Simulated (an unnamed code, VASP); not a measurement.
# Cross-check of GaAs between VASP and the unnamed code

Aim: how closely do two programs agree when they are given the same cell, functional and k mesh? The cell is generated by rule, not measured, and may not be a known phase. The structure shown is the end of the unnamed-code relaxation below.

Calculated with the unnamed code; plane waves, with VASP 6.6.1 beside it; r2SCAN.

**1. Set-up**

It takes space group I-4m2 (No. 119, tetragonal). Conventional cell: a = 4.052 Å, b = 4.052 Å, c = 5.606 Å, α = 90.00°, β = 90.00°, γ = 90.00°. Nearest to Ga lie 4 As at 2.46 Å. As has 4 Ga at 2.46 Å nearest. Farther neighbours are not listed.

**2. The unnamed code: relaxation, r2SCAN**

The unnamed code runs on its default PAW (the set named soft_2) files.

This run makes the geometry at which the two programs are then compared.

File input.yaml:

```yaml
crystal:
  lattice:
    - [4.052, 0.0, 0.0]
    - [0.0, 4.052, 0.0]
    - [0.0, 0.0, 5.7637246517]
  atoms:
    - { symbol: Ga, position: [0.0, 0.0, 0.0] }
    - { symbol: As, position: [0.5, 0.0, 0.25] }
    - { symbol: Ga, position: [0.5, 0.5, 0.5] }
    - { symbol: As, position: [0.0, 0.5, 0.75] }
kpoints:
  mp_grid: { grid: [6, 6, 4] }
scf:
  occupations: { method: fixed }
  max_iter: 120
hamiltonian:
  xc: r2scan
output: {}
relax:
  f_tol: 0.01
  max_steps: 40
  cell: { fix: [a, b, angles] }
```

The run is started by

```
$ dft run input.yaml --threads 4 --pin off --max-ram 10240MiB --backend cpu --events-out ev --progress --plain --runs-dir out
```

Numbers of over 12 decimals in the logs are rounded to 6 here.

Output:

```text
Engine: dft, aarch64-unknown-linux-gnu
Pseudopotentials: kind: paw
Pseudopotential: Ga, paw, valence charge 13, recommended cutoff 500 eV (meta_gga), Ga.paw
Pseudopotential: As, paw, valence charge 15, recommended cutoff 500 eV (meta_gga), As.paw
Functional definition: r2SCAN
  parameter k0 = 0.174
  parameter k1 = 0.065
  parameter a1 = 4.9479
  exchange = r2scan_x(k0 = k0, k1 = k1, a1 = a1)
  correlation = r2scan_c
Crystal: 4 atoms, lattice volume = 94.633 Å³
Basis set: ecut = 500 eV, 2445 PW (Γ), exchange–correlation on 120×120×180 points (64 copies of the dense FFT grid, shifted against one another)
Bands: 34, of which v1, the nominal top of the filled ones, is band 28 counted from 1 (27 counted from 0)
Symmetry: 16 space group operations
Space group: I-4m2 (ITA 119), of the structure as read, at distance tolerance 4.6e-5 Å
k-points: 30 of 144 (time reversal used)
Non-local potential: Ga, projectors of the file, l = 0: 2, l = 1: 2, l = 2: 3, l = 3: 1
Non-local potential: As, projectors of the file, l = 0: 2, l = 1: 2, l = 2: 3, l = 3: 1
PAW form: soft (Blöchl's): semilocal exchange-correlation on the pseudo side does not see the compensation charge
PAW frozen core: Ga, regenerated for the run's functional (the file was generated under x = pbe(κ = 0.804, μ = 0.219515), c = pbe(β = 0.066725))
PAW frozen core: As, regenerated for the run's functional (the file was generated under x = pbe(κ = 0.804, μ = 0.219515), c = pbe(β = 0.066725))
PAW one-centre angular grid: Ga, 590 points (default); XC on 160 Gauss nodes
PAW one-centre angular grid: As, 590 points (default); XC on 160 Gauss nodes
Initial density: superposition of atomic densities (neutral atoms: chi_scale 0, normalization atom), corrected by the library's trained network
Initial wavefunctions: pseudopotential atomic-orbital guess
Functional: x = r2scan, c = r2scan; τ floored in thin density (d = 2e-4 eV/Å³)
SCF iter   1: F=—  HF=-17311.455290 eV  |F-HF|=—  |Δ(HF+E_count)|=         —  Δρ=7.97e-3  dr2=2.23e-2  dr2_τ=7.41e-3  ethr=1.77e-3  ⟨swp⟩=4.3  Hψ=3383  notcnv=0  defer=96
preconditioner: auto → Resta (q_TF=auto, 2.500 Å⁻¹)  ε∞=3.2  [insulator: Δε(μ)=0.576 eV  Ē_g=15.289 eV  n_scr=28 (ndim 8)  ℏωp=22.9 eV  f_vac=0.102  ε∞_Penn≈3.2]
SCF iter   2: F=—  HF=-17311.469329 eV  |F-HF|=—  |Δ(HF+E_count)|=   1.40e-2  Δρ=2.04e-3  dr2=2.68e-3  dr2_τ=7.46e-5  ethr=3.97e-5  ⟨swp⟩=2.7  Hψ=2204  notcnv=0  defer=116
SCF iter   3: F=—  HF=-17311.469057 eV  |F-HF|=—  |Δ(HF+E_count)|=   2.73e-4  Δρ=1.77e-3  dr2=1.41e-3  dr2_τ=7.52e-6  ethr=4.79e-6  ⟨swp⟩=2.0  Hψ=1565  notcnv=0  defer=90
automatic band count: iteration 3 solves 33 bands in place of 34: the levels show a gap, and the empty bands left out lie too high to hold charge; the band table lists the bands solved (type scf.n_extra_bands for more)
SCF iter   4: F=—  HF=-17311.469297 eV  |F-HF|=—  |Δ(HF+E_count)|=   2.40e-4  Δρ=3.13e-4  dr2=8.49e-5  dr2_τ=1.32e-6  ethr=2.51e-6  ⟨swp⟩=3.0  Hψ=1865  notcnv=0  defer=90
SCF iter   5: F=—  HF=-17311.469266 eV  |F-HF|=—  |Δ(HF+E_count)|=   3.08e-5  Δρ=1.01e-4  dr2=1.04e-5  dr2_τ=1.82e-7  ethr=1.52e-7  ⟨swp⟩=2.0  Hψ=1805  notcnv=0  defer=27
SCF iter   6: F=—  HF=-17311.469273 eV  |F-HF|=—  |Δ(HF+E_count)|=   6.54e-6  Δρ=3.52e-5  dr2=2.23e-6  dr2_τ=2.30e-8  ethr=1.85e-8  ⟨swp⟩=2.0  Hψ=1493  notcnv=0  defer=28
SCF iter   7: F=—  HF=-17311.469273 eV  |F-HF|=—  |Δ(HF+E_count)|=   5.74e-7  Δρ=9.58e-6  dr2=1.55e-7  dr2_τ=9.32e-10  ethr=3.98e-9  ⟨swp⟩=2.0  Hψ=1205  notcnv=0  defer=35
SCF iter   8: F=-17311.469273 eV  HF=-17311.469273 eV  |F-HF|=2.40e-10  |Δ(HF+E_count)|=   6.03e-9  Δρ=1.20e-6  dr2=2.29e-9  dr2_τ=1.58e-11  ethr=1.79e-10  ⟨swp⟩=4.0  Hψ=3583  notcnv=0
SCF 1 converged in 8 iterations: F = -17311.469273 eV  dr2 = 2.29e-9
  greatest PAW one-centre occupation: 0.999 electrons in one spin orbital (limit 2), on the As atom at site 3 (counted from 0), in its partial waves of l = 2
relax step   1: F+E_penalty+E_count = -17311.46927323 eV  Δ(F+E_penalty+E_count) = +0.000e0 eV  max|allowed force component| = 7.199e-17 eV/Å  Δτ_max = 0.0000 Å  P = -2.618 GPa  Ω = 94.633 Å³  fix = [a, b, alpha, beta, gamma]  reactions: a -2.432, b -2.432 GPa  (8 SCF iters, dr2 threshold 1.00e-7 eV, accepted)
[...]
relax step   2: F+E_penalty+E_count = -17311.49426348 eV  Δ(F+E_penalty+E_count) = -2.499e-2 eV  max|allowed force component| = 3.946e-17 eV/Å  Δτ_max = 0.0000 Å  P = -0.767 GPa  Ω = 91.958 Å³  energy of the carried Pulay correction = +6.363e-4 eV  fix = [a, b, alpha, beta, gamma]  reactions: a -1.205, b -1.205 GPa  (6 SCF iters, dr2 threshold 4.00e-7 eV, accepted)
[...]
relax step   3: F+E_penalty+E_count = -17311.49427174 eV  Δ(F+E_penalty+E_count) = -8.257e-6 eV  max|allowed force component| = 2.797e-17 eV/Å  Δτ_max = 0.0000 Å  P = -0.837 GPa  Ω = 92.051 Å³  energy of the carried Pulay correction = +6.137e-4 eV  fix = [a, b, alpha, beta, gamma]  reactions: a -1.253, b -1.253 GPa  (5 SCF iters, dr2 threshold 2.93e-8 eV, accepted)
[...]
relax step   4: F+E_penalty+E_count = -17311.49373853 eV  Δ(F+E_penalty+E_count) = +5.332e-4 eV  max|allowed force component| = 3.903e-17 eV/Å  Δτ_max = 0.0000 Å  P = -0.842 GPa  Ω = 92.051 Å³  fix = [a, b, alpha, beta, gamma]  reactions: a -1.256, b -1.256 GPa  stress off target by 1.28e-2 GPa on what of the cell is left free  SCF on the basis re-selected at this cell (its energy is not comparable with the rows above)  (6 SCF iters)
basis re-selected at this cell: Δ(F+E_penalty+E_count) = +5.332e-4 eV, ΔP = -0.005 GPa vs the last step (what re-selecting the basis moved, of the pressure what is left beyond the Pulay correction that the steps carried, after the strain that the cell walked since its last selection, with what the two solves' SCF thresholds leave and, on support functions, any second-order correction that the steps lacked; it is no m [...]
SCF converged after 6 iterations
Free energy (F): -17311.493739 eV
Harris-Foulkes:  -17311.493739 eV  (|F-HF|=0.00e0)
Internal energy: -17311.493739 eV  (E = F + TS)
E sigma→0 (E₀):  -17311.493739 eV
Fermi energy:    7.770844 eV
--- Per-component energies (eV) ---
  E_band       = -674.205837
  E_kinetic    = 436.186927
  E_local      = -7891.645465  (includes V_loc(G=0)·N_el)
  E_nonlocal   = -485.708068
  E_hartree    = 3975.371526
  E_xc         = -272.697542
  E_vxc        = -287.107873  (∫ρ·V_xc dr)
  E_paw        = -7704.231043  (= ΣΔE_a)
  E_vpaw       = -411.682939  (= ΣTr[D̂ρ^β])
  E_aug_tail   = -0.000091  (compensation charges beyond the density's cutoff)
  E_vtau       = 15.008755  (kinetic-family band-sum trace: ∫τ·v_τ [+ j·A + Jᵃ·Aᵃ] dr)
  E_ewald      = -5364.549027
  E_core_change = -4.220955  (= ΣΔE_core)
  E_smearing   = -0.000000  (= −TS)
  E_closure    = -0.000000  (closes the sum)
  Σ components = -17311.493739   (vs F -17311.493739, Δ=0.00e0)
--- Forces (eV/Å), atoms counted from 1 ---
  atom   1  Ga     0.00000000    -0.00000000     0.00000000
  atom   2  As    -0.00000000     0.00000000     0.00000000
  atom   3  Ga     0.00000000    -0.00000000     0.00000000
  atom   4  As    -0.00000000     0.00000000     0.00000000
  max |Σ_I F_I| component: 1.08e-16 eV/Å
--- Stress (GPa, compression-positive) ---
       -1.256163       0.000000       0.000000
        0.000000      -1.256163       0.000000
        0.000000       0.000000      -0.012764
  P = ⅓ Tr σ = -0.8417 GPa (-8.417 kbar)
--- Relaxed structure (3 steps of the walk, 3 accepted, 1 SCFs on fresh bases) ---
  F+E_penalty+E_count = -17311.49373853 eV   max|allowed force component| = 3.903e-17 eV/Å   (the final SCF, on the basis selected at the relaxed cell)
  cell:  # Å, volume = 92.0513 Å³
    - [4.052, 0, 0]
    - [0, 4.052, 0]
    - [0, 0, 5.606492]
  atoms:
    - { symbol: Ga, position: [0, 0, 0] }
    - { symbol: As, position: [0.5, 0, 0.250000] }
    - { symbol: Ga, position: [0.5, 0.5, 0.500000] }
    - { symbol: As, position: [0, 0.5, 0.750000] }
```

It took 17 s on 4 threads of Arm Neoverse V1, shared host; peak memory 0.55 GiB.

**3. VASP: single point, r2SCAN**

The same cell, functional and mesh now go to VASP, with its own data sets.

Lines of VASP's logs that name or quote its potential files are left out.

File INCAR:

```
SYSTEM = GaAs
PREC = Accurate
ENCUT = 550
EDIFF = 1E-06
NELM = 120
ISMEAR = 0
SIGMA = 0.01
LREAL = .FALSE.
ALGO = Normal
METAGGA = R2SCAN
LASPH = .TRUE.
NBANDS = 24
LORBIT = 11
LWAVE = .FALSE.
LCHARG = .FALSE.
ISIF = 2
GGA_COMPAT = .FALSE.
EFERMI = MIDGAP
LMIXTAU = .TRUE.
KPAR = 2
```

File POSCAR:

```
GaAs
1.0
    4.0520000000      0.0000000000      0.0000000000
    0.0000000000      4.0520000000      0.0000000000
    0.0000000000      0.0000000000      5.6064923562
Ga As
2 2
Direct
    0.0000000000      0.0000000000      0.0000000000
    0.5000000000      0.5000000000      0.5000000000
    0.5000000000      0.0000000000      0.2500000000
    0.0000000000      0.5000000000      0.7500000000
```

File KPOINTS:

```
Automatic mesh
0
Gamma
6 6 4
0 0 0
```

Potentials, in the order of the species: Ga_d and As (PBE family, release 64).

The run is started by

```
$ mpirun -np 2 vasp_std
```

Output:

```text
[banner, memory and clock lines left out]
running    2 mpi-ranks, on    1 nodes
 distrk:  each k-point on    1 cores,    2 groups
 distr:  one band on    1 cores,    1 groups

 POSCAR found type information on POSCAR GaAs
 POSCAR found :  2 types and       4 ions
|                                                                             |
|               ----> ADVICE to this user running VASP <----                  |
|                                                                             |
|     You enforced a specific xc type in the INCAR file but a different       |
|     [... a line on the potential file left out ...]
|     I HOPE YOU KNOW WHAT YOU ARE DOING!                                     |
|                                                                             |

 LDA part: xc-table for (None), standard interpolation
 POSCAR, INCAR and KPOINTS ok, starting setup
 FFT: planning ... GRIDC
 FFT: planning ... GRID_SOFT
 FFT: planning ... GRID
 WAVECAR not read
 entering main loop
       N       E                     dE             d eps       ncg     rms          rms(c)
DAV:   1     0.202988100092E+03    0.20299E+03   -0.18682E+04  1488   0.221E+03
DAV:   2    -0.322579097012E+02   -0.23525E+03   -0.22865E+03  1632   0.475E+02
DAV:   3    -0.575714770491E+02   -0.25314E+02   -0.25176E+02  1776   0.124E+02
DAV:   4    -0.582514034896E+02   -0.67993E+00   -0.67958E+00  1648   0.227E+01
DAV:   5    -0.582653460471E+02   -0.13943E-01   -0.13941E-01  1800   0.292E+00    0.441E+00
DAV:   6    -0.554441561656E+02    0.28212E+01   -0.12709E+00  1992   0.180E+01    0.252E+00
DAV:   7    -0.531698137768E+02    0.22743E+01   -0.61830E-01  1456   0.672E+00    0.138E+00
DAV:   8    -0.541879792109E+02   -0.10182E+01   -0.90639E-01  1496   0.546E+00    0.612E-01
DAV:   9    -0.540015914950E+02    0.18639E+00   -0.70179E-02  1504   0.241E+00    0.443E-01
DAV:  10    -0.541216441126E+02   -0.12005E+00   -0.33634E-02  1560   0.158E+00    0.246E-01
DAV:  11    -0.540038249588E+02    0.11782E+00   -0.16737E-01  1456   0.287E+00    0.111E-01
DAV:  12    -0.540775141540E+02   -0.73689E-01   -0.24576E-02  1488   0.110E+00    0.148E-01
DAV:  13    -0.540882393251E+02   -0.10725E-01   -0.29661E-03  1616   0.384E-01    0.141E-01
DAV:  14    -0.540774791808E+02    0.10760E-01   -0.23076E-02  1472   0.131E+00    0.726E-02
DAV:  15    -0.540891976536E+02   -0.11718E-01   -0.51173E-03  1480   0.580E-01    0.782E-02
DAV:  16    -0.540914344523E+02   -0.22368E-02   -0.13301E-03  1488   0.260E-01    0.992E-02
DAV:  17    -0.540914768281E+02   -0.42376E-04   -0.35103E-05  1848   0.606E-02    0.846E-02
DAV:  18    -0.540916580835E+02   -0.18126E-03   -0.15896E-04  1488   0.865E-02    0.489E-02
DAV:  19    -0.540916807647E+02   -0.22681E-04   -0.11237E-05  1760   0.265E-02    0.344E-02
DAV:  20    -0.540917110745E+02   -0.30310E-04   -0.16789E-05  1256   0.325E-02    0.118E-02
DAV:  21    -0.540917320077E+02   -0.20933E-04   -0.19128E-05  1608   0.307E-02    0.267E-03
DAV:  22    -0.540917334393E+02   -0.14316E-05   -0.19041E-06  1264   0.113E-02    0.515E-03
DAV:  23    -0.540917347607E+02   -0.13215E-05   -0.24675E-07   760   0.616E-03    0.849E-04
DAV:  24    -0.540917348980E+02   -0.13729E-06   -0.80440E-08   768   0.285E-03
   1 F= -.54091735E+02 E0= -.54091735E+02  d E =0.000000E+00
```

From OUTCAR (step 3):

```text
ion  position               nearest neighbor table
   1  0.000  0.000  0.000-   3 2.46   4 2.46   4 2.46   3 2.46
   2  0.500  0.500  0.500-   3 2.46   4 2.46   3 2.46   4 2.46
   3  0.500  0.000  0.250-   1 2.46   2 2.46   2 2.46   1 2.46
   4  0.000  0.500  0.750-   1 2.46   2 2.46   1 2.46   2 2.46

  LATTYP: Found a simple tetragonal cell.
 ALAT       =     4.0520000000
 C/A-ratio  =     1.3836358233

 Subroutine GETGRP returns: Found  8 space group operations
 (whereof  8 operations were pure point group operations)

The static configuration has the point symmetry D_2d.

 Found     30 irreducible k-points:

   k-points           NKPTS =     30   k-points in BZ     NKDIM =     30   number of bands    NBANDS=     24

   dimension x,y,z NGX =    32 NGY =   32 NGZ =   48
   dimension x,y,z NGXF=    64 NGYF=   64 NGZF=   96

   ENCUT  =  550.0 eV  40.42 Ry    6.36 a.u.   7.75  7.75 10.72*2*pi/ulx,y,z

   NELECT =      36.0000    total number of electrons

 k-points in reciprocal lattice and weights: Automatic mesh
   0.00000000  0.00000000  0.00000000       0.007
   0.16666667  0.00000000  0.00000000       0.028
   0.33333333  0.00000000  0.00000000       0.028
   0.50000000  0.00000000  0.00000000       0.014
   0.16666667  0.16666667  0.00000000       0.028
   0.33333333  0.16666667  0.00000000       0.056
   0.50000000  0.16666667  0.00000000       0.028
   0.33333333  0.33333333  0.00000000       0.028
   0.50000000  0.33333333  0.00000000       0.028
[...]
0.50000000  0.33333333  0.50000000       0.028
   0.50000000  0.50000000  0.50000000       0.007

 average (electrostatic) potential at core
       1 -71.4093       2 -71.4093       3 -55.0727       4 -55.0727

 E-fermi :   3.9700

 k-point     1 :       0.0000    0.0000    0.0000
  band No.  band energies     occupation
    ...
     14       0.7005      2.00000
     15       0.7005      2.00000
     16       3.4650      2.00000
     17       3.4650      2.00000
     18       3.5899      2.00000
     19       4.3502      0.00000
     20       5.2056      0.00000
     21       5.3209      0.00000
     22       7.5033      0.00000
     23       7.5659      0.00000
    ...

 k-point     2 :       0.1667    0.0000    0.0000
  band No.  band energies     occupation
    ...
     14      -0.0119      2.00000
     15       0.8930      2.00000
     16       1.4861      2.00000
     17       2.9058      2.00000
     18       3.3351      2.00000
     19       5.4451      0.00000
     20       5.6599      0.00000
     21       6.8630      0.00000
     22       7.7334      0.00000
     23       7.7782      0.00000
    ...

 k-point     3 :       0.3333    0.0000    0.0000
  band No.  band energies     occupation
    ...
     14      -0.6174      2.00000
     15      -0.4300      2.00000
     16       1.4302      2.00000
     17       1.4973      2.00000
     18       2.8939      2.00000
     19       5.9424      0.00000
     20       6.3386      0.00000
     21       8.4233      0.00000
     22       8.4713      0.00000
     23       9.4935      0.00000
    ...

  Total       -0.6837595     -0.6837595      0.0058687      0.0000000      0.0000000      0.0000000
  in kB      -11.9010111    -11.9010111      0.1021465      0.0000000      0.0000000      0.0000000
  external PRESSURE =      -7.8999586 kB  Pullay stress =       0.0000000 kB

  energy-cutoff  :      550.00
  volume of cell :       92.05
      direct lattice vectors                 reciprocal lattice vectors
     4.052000000  0.000000000  0.000000000     0.246791708  0.000000000  0.000000000
     0.000000000  4.052000000  0.000000000     0.000000000  0.246791708  0.000000000
     0.000000000  0.000000000  5.606492356     0.000000000  0.000000000  0.178364642

 POSITION                                       TOTAL-FORCE (eV/Angst)
 -----------------------------------------------------------------------------------
      0.00000      0.00000      0.00000        -0.000000      0.000000      0.000000
      2.02600      2.02600      2.80325        -0.000000     -0.000000     -0.000000
      2.02600      0.00000      1.40162         0.000000     -0.000000      0.000000
      0.00000      2.02600      4.20487         0.000000      0.000000      0.000000
 -----------------------------------------------------------------------------------
    total drift:                                0.000000      0.000000     -0.000000

  FREE ENERGIE OF THE ION-ELECTRON SYSTEM (eV)
  ---------------------------------------------------
  free  energy   TOTEN  =       -54.0917348980 eV

  energy  without entropy=      -54.0917348980  energy(sigma->0) =      -54.09173490

 total charge
# of ion       s       p       d       tot
------------------------------------------
    1        0.846   0.777   9.996  11.619
    2        0.846   0.777   9.996  11.619
    3        1.204   1.626   0.031   2.862
    4        1.204   1.626   0.031   2.862
--------------------------------------------------
tot          4.101   4.807  20.053  28.962

[... 3 further parts left out ...]
```

The run ends at a pressure of -0.79 GPa.

**4. Differences**

Known differences besides the potentials themselves: VASP keeps PBE cores, the unnamed code makes them for the functional; fixed occupations in the unnamed code, narrow Gaussian smearing in VASP; the data sets hold 56 valence electrons in the unnamed code (on its default PAW (the set named soft_2) files) and 36 in VASP; the cutoff is 500 eV in the unnamed code and 550 eV in VASP; the unnamed code's pressure holds a Pulay correction, VASP's none. Total energies have different zeros and are not compared.

Compared:

```tsv
quantity	unnamed code	VASP	difference
pressure (GPa)	-0.84	-0.79	-0.05
gap on the k mesh (eV)	0.780	0.760	+0.020
```

A gap on the mesh is an upper bound, since the band edges may lie between its points.

**5. What came out**

```
difference in gap on the k mesh (single point, r2SCAN) : 0.020 eV
```

The difference in gap on the k mesh is 0.020 eV (single point, r2SCAN), within the 0.08 eV picked in this series as the mark of a large difference. The data sets hold unlike numbers of valence electrons (56 in the unnamed code and 36 in VASP), so part of the differences may come from the potentials. How closely two codes agree says nothing of how well the functional describes the real material.

[Lines on the potential files, build, host, timing and source positions are cut from VASP's logs without a mark.]

[Logs are printed without paths, hosts, clocks, repeated set-up lines and the standing remarks that a program may print on its own settings, such as how far it seeks lower states.]

[Hosts, paths, dates, database ids (printed as entryN), source tags and the programs' standing remarks are cut or masked in the printed files.]

[VASP runs that did not converge can be left out without a line of their own.]
